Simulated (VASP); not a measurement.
Given:

```yaml
crystal:
  lattice:
    - [1.31941, -2.28528, 0.00000]
    - [1.31941, 2.28528, 0.00000]
    - [0.00000, 0.00000, 4.63744]
  atoms:
    - { symbol: Zn, position: [0.33333, 0.66667, 0.25000] }
    - { symbol: Zn, position: [0.66667, 0.33333, 0.75000] }
```

These are PBEsol GGA, VASP's PBE PAW potentials (set 64) (plane waves; VASP) values and carry that method's errors. Settings: 480 eV cut-off, 24×24×10 Γ-centred mesh, first-order Methfessel-Paxton smearing of 0.10 eV, potentials Zn.

Each row applies one change to this cell, which was relaxed at other settings and keeps the small stress of the first row; at a fixed cut-off the stress holds a Pulay part, so it need not integrate to ΔE exactly. Stress is in GPa, positive when the cell is compressed.

| change | ΔE (meV/atom) | σxx | σyy | σzz | largest shear component, with its sign (GPa) | largest force (eV/Å) |
|---|---|---|---|---|---|---|
| none | 0.0 | 0.48 | 0.48 | 0.80 | 0.00 | 0.000 |
| uniaxial strain of +0.5 % along z | -0.3 | 0.07 | 0.07 | 0.46 | 0.00 | 0.000 |
| uniaxial strain of -0.5 % along z | 0.4 | 0.91 | 0.91 | 1.17 | 0.00 | 0.000 |
| uniaxial strain of +1.0 % along z | -0.5 | -0.31 | -0.31 | 0.11 | 0.00 | 0.000 |
| uniaxial strain of -1.0 % along z | 1.0 | 1.32 | 1.32 | 1.63 | 0.00 | 0.000 |
| uniaxial strain of +1.5 % along z | -0.5 | -0.71 | -0.71 | -0.16 | 0.00 | 0.000 |
| uniaxial strain of -1.5 % along z | 1.9 | 1.76 | 1.76 | 2.09 | 0.00 | 0.000 |
| uniaxial strain of +2.0 % along z | -0.4 | -1.13 | -1.13 | -0.35 | 0.00 | 0.000 |
| uniaxial strain of -2.0 % along z | 3.0 | 2.23 | 2.23 | 2.55 | 0.00 | 0.000 |
| uniaxial strain of +2.5 % along z | -0.3 | -1.59 | -1.59 | -0.41 | 0.00 | 0.000 |
| uniaxial strain of -2.5 % along z | 4.2 | 2.70 | 2.70 | 3.03 | 0.00 | 0.000 |
| uniaxial strain of +3.0 % along z | -0.2 | -2.05 | -2.05 | -0.44 | 0.00 | 0.000 |
| uniaxial strain of -3.0 % along z | 5.7 | 3.06 | 3.06 | 3.82 | 0.00 | 0.000 |

Failed runs are left out, and for metals the shear rows, which the mesh's noise covers. The rows shown all use one k-mesh, and the response of Zn along z is very sensitive to the mesh: the levelling-off of σzz beyond +1.5 %, its jump at -3.0 % and the position of the shallow energy minimum may be mesh effects and should not be read as properties of the metal.

The compound is Zn in the hcp structure.
